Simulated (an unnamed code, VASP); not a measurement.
## TiGe in VASP and in the unnamed code

Contents of INCAR:

```
  PREC = Accurate
  ENCUT = 600
  EDIFF = 1E-7
  ISMEAR = 0
  SIGMA = 0.01
  LREAL = F
  LASPH = T
  NELM = 100
  ALGO = Normal
  ISIF = 3
  LWAVE = F
  LCHARG = F
  GGA = PS
  IBRION = 2
  NSW = 100
  EDIFFG = -0.005
```

Contents of KPOINTS:

```
Automatic mesh
0
Gamma
  10 10 10
```

File POSCAR:

```
TiGe
1.0
    0.0000000000      2.8808131461      2.8808131461
    2.8808131461      0.0000000000      2.8808131461
    2.8808131461      2.8808131461      0.0000000000
Ti Ge
1 1
Direct
    0.0000000000      0.0000000000      0.0000000000
    0.2500000000      0.2500000000      0.2500000000
```

Input for the unnamed code:

```yaml
crystal:
  lattice:
    - [0.0, 2.8808131461, 2.8808131461]
    - [2.8808131461, 0.0, 2.8808131461]
    - [2.8808131461, 2.8808131461, 0.0]
  atoms:
    - { symbol: Ti, position: [0.0, 0.0, 0.0] }
    - { symbol: Ge, position: [0.25, 0.25, 0.25] }
basis:
  ecutwfc: 420
kpoints:
  mp_grid: { grid: [10, 10, 10] }
hamiltonian:
  xc: pbesol
scf:
  occupations: { method: gaussian, width: 0.01 }
output:
  forces: true
  stress: true
  eigenvalues: true
relax:
  adjacent_minimum: "off"
  f_tol: 0.005
  max_steps: 80
  cell: { stress_tol: 0.05 }
```

The cell comes from a database or a generator and needn't be the stable form of this composition.

Alike in both runs: task relaxation of cell and atoms; functional PBEsol; k mesh 10 × 10 × 10; occupations gaussian, width 0.01 eV; no spin polarisation.

|  | VASP | unnamed code |
| --- | --- | --- |
| version | VASP 6.6.1 | unnamed code |
| potentials or method | VASP PAW PBE potentials, release 64 (Ti_sv, Ge_d) | scalar-relativistic, plane waves, PAW |
| plane-wave cutoff (eV) | 600 | 420 |
| valence electrons in the cell | 26 | 26 |

|  | VASP | unnamed code | unnamed code less VASP |
| --- | --- | --- | --- |
| gap on the k mesh at the Fermi level, each at its own relaxed structure (eV) | 0.15 | 0.15 | -0.002 |
| relaxed volume (Å³/atom) | 23.91 | 23.91 | 0.000 |
| relaxed cell length with the largest relative difference (Å) | 4.074 | 4.074 | 0.0000 |

Caveats: the relaxation stopped at its first step, so nothing moved; the PAW data sets were made with another functional, which shifts forces and pressure a little (VASP). As with any semilocal functional, this PBEsol gap is likely too small. A k mesh can miss the band edges.
